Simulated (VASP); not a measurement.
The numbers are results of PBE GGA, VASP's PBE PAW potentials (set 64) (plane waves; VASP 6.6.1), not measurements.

A VASP calculation is set up with these files.

File KPOINTS:
```
Automatic mesh
0
Gamma
1 1 1
0 0 0
```

INCAR:
```
SYSTEM = Cd31InTe31
PREC = Normal
ENCUT = 400
EDIFF = 1E-6
NELM = 100
ALGO = Fast
LREAL = Auto
LASPH = .TRUE.
ISMEAR = 0
SIGMA = 0.05
GGA = PE
LMAXMIX = 4
LWAVE = .FALSE.
LCHARG = .FALSE.
NELMIN = 4
ISYM = 0
ISPIN = 2
NUPDOWN = 3
MAGMOM = 63*0.0476
LORBIT = 11
LHYPERFINE = .TRUE.
```

**POSCAR**
```
Cd31InTe31
26.4997750
  0.4999999947   0.0000000000   0.0000000000
  0.0000000000   0.4999999947   0.0000000000
  0.0000000000   0.0000000000   0.4999999947
Cd Te In
31 31 1
Cart
  0.2491509267   0.0002029666   0.0003272466
  0.3751513584   0.1247445943   0.4977581293
  0.3750618159   0.4977118478   0.1247984962
  0.0000525138   0.4999064937   0.0000258325
  0.1249172776   0.1254325125   0.0002038585
  0.2502939469   0.2495888662   0.4988648642
  0.3744947761   0.3751361599   0.0001717116
  0.1249493837   0.0001600100   0.1254757046
  0.2445201559   0.1176691907   0.1176028991
  0.3830243081   0.2562090773   0.1167303670
  0.2502915741   0.4987914283   0.2496291270
  0.3833873799   0.1164898012   0.2564726873
  0.3745503227   0.0001863257   0.3751313652
  0.4997416196   0.2508739355   0.0002211130
  0.1246145549   0.3754289613   0.0002473744
  0.0022671620   0.1248310692   0.1248540439
  0.1235840392   0.2506067490   0.1248244491
  0.2495282851   0.3764292953   0.1248710119
  0.4997204677   0.0000544392   0.2509201477
  0.1234804462   0.1247621430   0.2505432557
  0.3751154958   0.3763350606   0.2505760742
  0.1245810031   0.0001886633   0.3754709394
  0.2494099201   0.1248804137   0.3765029545
  0.3750901859   0.2506114644   0.3765216750
  0.4997871638   0.3750662292   0.1254406531
  0.0011910480   0.2496602195   0.2496256858
  0.1235897494   0.3764587119   0.2514106724
  0.4997425288   0.1255122856   0.3751511143
  0.1234662325   0.2514524558   0.3764710789
  0.2486530189   0.3762400875   0.3765213739
  0.4997896390   0.3754722527   0.3755150658
  0.3147265283   0.0612927047   0.0613244659
  0.4387533473   0.1851488857   0.0611896035
  0.4387337122   0.0611821009   0.1851939031
  0.0630848600   0.0621238523   0.0621800570
  0.1876410480   0.1886114437   0.0625177503
  0.3113243668   0.3123267408   0.0623746283
  0.4378156439   0.4368727918   0.0621631968
  0.1876426023   0.0625294001   0.1887062276
  0.4374389979   0.3122521761   0.1885776137
  0.3112727137   0.0624574448   0.3123780673
  0.4374338674   0.1886995741   0.3123007851
  0.4379045670   0.0621307565   0.4369172869
  0.0620658659   0.3127609207   0.0624846605
  0.1872840474   0.4379111344   0.0625401076
  0.0630641029   0.1873684818   0.1873608097
  0.1857899586   0.3142086193   0.1863247136
  0.3126281776   0.4369460972   0.1874288379
  0.0618961476   0.0624521046   0.3128218419
  0.1856780523   0.1862703767   0.3142543673
  0.3136110805   0.3140884150   0.3141826429
  0.4374300037   0.4378614007   0.3127821193
  0.1872752450   0.0624624968   0.4380223782
  0.3126360933   0.1873625623   0.4370329541
  0.4375011065   0.3128017082   0.4379990153
  0.0620505440   0.4378922618   0.1878056349
  0.0619666695   0.3126205217   0.3125884024
  0.1874348860   0.4378700846   0.3126670116
  0.0620837741   0.1877609145   0.4379796088
  0.1873946456   0.3125112279   0.4379962033
  0.3121551542   0.4379710010   0.4379148381
  0.0625034143   0.4374872739   0.4375534800
  0.2506573040   0.2489841513   0.2491726571
```

POTCAR, in this order: Cd Te In (PBE.64 set). Program: vasp_gam. Read from the step before: WAVECAR.

The supercell is sampled at Γ alone, which is coarse: total energies, pressure and levels can be off, energies of defects by several tenths of an eV. NUPDOWN holds the cell in a high-spin state with a moment of 3 μB. This is an excited state, not the ground state: the highest filled spin-up level lies above the lowest empty spin-down level.

Q: Predict the energy per atom (σ→0).

A: 
* **energy per atom (σ→0)**: -2336 meV/atom

OSZICAR:
```
       N       E                     dE             d eps       ncg     rms          rms(c)
DAV:   1    -0.147167483968E+03   -0.14717E+03   -0.38238E-05  1496   0.190E-02    0.106E-02
RMM:   2    -0.147167482522E+03    0.14459E-05   -0.96283E-06  1416   0.677E-03    0.499E-03
RMM:   3    -0.147167481789E+03    0.73386E-06   -0.22376E-06  1003   0.217E-03    0.338E-03
RMM:   4    -0.147167481651E+03    0.13712E-06   -0.65098E-07   945   0.107E-03
   1 F= -.14716748E+03 E0= -.14716748E+03  d E =-.777524E-05  mag=     3.0000
```

The cell is a supercell with a defect, built from CdTe (zinc blende): In_Cd-vac_Te.
